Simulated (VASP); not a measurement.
Consider the following.

```xyz
1
Lattice="0.0000 1.7554 1.7980 1.7951 0.0000 1.7980 1.7951 1.7554 0.0000" Properties=species:S:1:pos:R:3 pbc="T T T"
Ni     0.0000     0.0000     0.0000
```
Starting moments (μB, in the order of the record's atoms Ni): 0.8.

Level of theory: PBE GGA, VASP's PBE PAW potentials (set 64) (plane waves; VASP 6.6.1). Numerical set-up: 400 eV cut-off, 16×16×16 Γ-centred mesh, first-order Methfessel-Paxton smearing of 0.10 eV, potentials Ni.

**Question.** What does the run give for the cell moment, energy per atom (σ→0), pressure, band gap (on the k-mesh) with the smallest direct gap where there is one?

**Answer.** 
| Item | Value |
|---|---|
| band gap (on the k-mesh) | none (metal, semimetal or under 0.01 eV) |
| cell moment | 0.60 μB |
| energy per atom (σ→0) | -5.459 eV/atom |
| pressure | -8.02 GPa |

**Question.** Give the moment on each site (PAW-sphere projection).

**Answer.** 
| site | moment (μB) |
|---|---|
| Ni1 | 0.62 |

Only differences to runs with the same potentials and settings are physical.

The compound is Ni in the fcc structure. The cell was not relaxed at this level; the lattice is strained from cubic to face-centred orthorhombic (Fmmm).
